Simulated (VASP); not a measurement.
Input of a VASP 6.6.1 run:

File INCAR:

```
SYSTEM = Sb2As2C
ALGO = Normal
EDIFF = 1E-7
ENCUT = 520
GGA = PE
ISIF = 2
ISMEAR = 0
LASPH = .True.
LCHARG = .False.
LREAL = .False.
LWAVE = .False.
NBANDS = 20
NELM = 100
PREC = Accurate
SIGMA = 0.1
```

The input KPOINTS:

```
k-points
0
Gamma
  6 6 6
  0 0 0
```

File POSCAR:

```
Sb2As2C
1.0
   -1.8587781500      1.8587781500      7.8797082600
    1.8587781500     -1.8587781500      7.8797082600
    1.8587781500      1.8587781500     -7.8797082600
Sb As C
2 2 1
Direct
    0.7500000000      0.2500000000      0.5000000000
    0.2500000000      0.7500000000      0.5000000000
    0.3495252100      0.3495252100      0.0000000000
    0.6504747900      0.6504747900      0.0000000000
    0.0000000000      0.0000000000      0.0000000000
```

Potentials or basis: VASP PAW PBE potentials, release 64 (Sb, As, C).

Run with:

```console
$ cat potpaw_PBE.64/Sb/POTCAR potpaw_PBE.64/As/POTCAR potpaw_PBE.64/C/POTCAR > POTCAR
$ mpirun -np 1 vasp_std > vasp.out
```

Task: Estimate the largest force.

Result: 9.525 eV/Å.

Task: Estimate the band gap on the k mesh.

Result: None (metal or under the smearing width).

Task: Predict the pressure.

Result: 54.2 GPa.

Stress tensor (GPa, compression positive):
```
64.71  0.00  0.00
 0.00 64.71  0.00
 0.00  0.00 33.19
```

Caveat: the k mesh is coarse (spacing up to 0.40 Å⁻¹), so the values aren't converged; the pressure on the cell as given is tens of GPa; forces of over 1 eV/Å show positions far from the minimum, so gaps and moduli don't describe the material at rest. Spin-orbit coupling is left out, which matters for the levels of Sb.

The PBE single point behind this (5 atoms in its input) took 7.4 min (wall time) on one MPI rank of AMD EPYC 7R13 (Zen 3). The host was shared, so the time is rough.
